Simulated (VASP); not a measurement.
Calculation: PBE GGA, VASP's PBE PAW potentials (set 64) (plane waves; VASP 6.6.1).

VASP ran on this input.

**POSCAR**
```
SnS2
3.650
  0.5000000000  -0.8660254795   0.0000000000
  0.5000000000   0.8660254795   0.0000000000
  0.0000000000   0.0000000000   1.6164383562
Sn S
1 2
Cart
  0.0000000000   0.0000000000   0.0000000000
  0.5000000000   0.2886757372   0.4041095890
  0.5000000000  -0.2886757372   1.2123287671
```

### INCAR
```
SYSTEM  =  SnS2
PREC  =  Accurate; ENCUT  =  400; LREAL  =  .FALSE.
LASPH  =  .TRUE.
EDIFF  =  1E-6; NELM  =  100; ALGO  =  Normal
LMAXMIX  =  4
ISMEAR  =  0; SIGMA  =  0.05
GGA  =  PE
ISIF  =  2
LWAVE  =  .FALSE.; LCHARG  =  .FALSE.
```

File KPOINTS:
```
Automatic mesh
0
Gamma
6 6 4
0 0 0
```

POTCAR, in this order: Sn_d S (PBE.64 set). Program: vasp_std.

Output of the run:

OUTCAR:
```
 ion  position               nearest neighbor table
   1  0.000  0.000  0.000-   2 2.57   3 2.57   3 2.57   2 2.57   3 2.57   2 2.57
   2  0.333  0.667  0.250-   1 2.57   1 2.57   1 2.57
   3  0.667  0.333  0.750-   1 2.57   1 2.57   1 2.57
  LATTYP: Found a hexagonal cell.
 ALAT       =     3.6500002392
 C/A-ratio  =     1.6164382502
 Subroutine PRICEL returns:
 Original cell was already a primitive cell.
 Subroutine GETGRP returns: Found 12 space group operations
The static configuration has the point symmetry D_3d.
The dynamic configuration has the point symmetry D_3d.
 Subroutine INISYM returns: Found 12 space group operations
 Subroutine IBZKPT returns following result:
 Found     24 irreducible k-points:

 Following reciprocal coordinates:
            Coordinates               Weight
  0.000000  0.000000  0.000000      1.000000
  0.166667  0.000000  0.000000      6.000000
  0.333333  0.000000  0.000000      6.000000
  0.500000  0.000000  0.000000      3.000000
  0.166667  0.166667  0.000000      6.000000
  0.333333  0.166667  0.000000     12.000000
  0.333333  0.333333  0.000000      2.000000
  0.000000  0.000000  0.250000      2.000000
  0.166667  0.000000  0.250000      6.000000
  0.000000  0.166667  0.250000      6.000000
  0.333333  0.000000  0.250000      6.000000
  0.000000  0.333333  0.250000      6.000000
  0.500000  0.000000  0.250000      6.000000
  0.166667  0.166667  0.250000     12.000000
  0.333333  0.166667  0.250000     12.000000
 -0.166667  0.500000  0.250000     12.000000
  0.333333  0.333333  0.250000      4.000000
  0.000000  0.000000  0.500000      1.000000
  0.166667  0.000000  0.500000      6.000000
  0.333333  0.000000  0.500000      6.000000
  0.500000  0.000000  0.500000      3.000000
  0.166667  0.166667  0.500000      6.000000
...
```

**OSZICAR**
```
       N       E                     dE             d eps       ncg     rms          rms(c)
DAV:   1     0.186740219598E+03    0.18674E+03   -0.11285E+04   824   0.155E+03
DAV:   2     0.608425944934E+01   -0.18066E+03   -0.17719E+03   916   0.365E+02
DAV:   3    -0.130148722106E+02   -0.19099E+02   -0.18692E+02  1027   0.116E+02
DAV:   4    -0.136425177423E+02   -0.62765E+00   -0.62693E+00  1058   0.227E+01
DAV:   5    -0.136570180937E+02   -0.14500E-01   -0.14499E-01  1237   0.333E+00    0.875E+00
DAV:   6    -0.131766997910E+02    0.48032E+00   -0.11656E+00  1223   0.124E+01    0.634E+00
DAV:   7    -0.131513445575E+02    0.25355E-01   -0.30541E-01  1071   0.387E+00    0.202E+00
DAV:   8    -0.131507124191E+02    0.63214E-03   -0.28206E-02  1046   0.183E+00    0.664E-01
DAV:   9    -0.131511528076E+02   -0.44039E-03   -0.25310E-03  1025   0.410E-01    0.151E-01
DAV:  10    -0.131511455211E+02    0.72864E-05   -0.33220E-04  1168   0.160E-01    0.788E-02
DAV:  11    -0.131511996345E+02   -0.54113E-04   -0.78720E-05   949   0.586E-02    0.166E-02
DAV:  12    -0.131512015298E+02   -0.18952E-05   -0.36667E-06  1117   0.152E-02    0.157E-02
DAV:  13    -0.131512035712E+02   -0.20414E-05   -0.42556E-06   926   0.162E-02    0.385E-03
DAV:  14    -0.131512035662E+02    0.50127E-08   -0.11662E-07   629   0.266E-03
   1 F= -.13151204E+02 E0= -.13151204E+02  d E =-.400158E-13
```

OUTCAR:
```
------------------------ aborting loop because EDIFF is reached ----------------------------------------
  FORCE on cell =-STRESS in cart. coord.  units (eV):
  Direction    XX          YY          ZZ          XY          YZ          ZX
  --------------------------------------------------------------------------------------
  Total        1.4235445      1.4235447      1.2004910      0.0000000      0.0000000      0.0000000
  in kB       33.5052769     33.5052827     28.2553763      0.0000000      0.0000000      0.0000000
  external PRESSURE =      31.7553120 kB  Pullay stress =       0.0000000 kB
  volume of cell :       68.07
      direct lattice vectors                 reciprocal lattice vectors
     1.825000000 -3.160993000  0.000000000     0.273972603 -0.158178142  0.000000000
     1.825000000  3.160993000  0.000000000     0.273972603  0.158178142  0.000000000
     0.000000000  0.000000000  5.900000000     0.000000000  0.000000000  0.169491525
  FREE ENERGIE OF THE ION-ELECTRON SYSTEM (eV)
  ---------------------------------------------------
  free  energy   TOTEN  =       -13.1512035662 eV

  energy  without entropy=      -13.1512035662  energy(sigma->0) =      -13.15120357
```
(Selected blocks of OUTCAR.)

The compound is SnS2 in the 1T layered structure. The cell was not relaxed at this level.
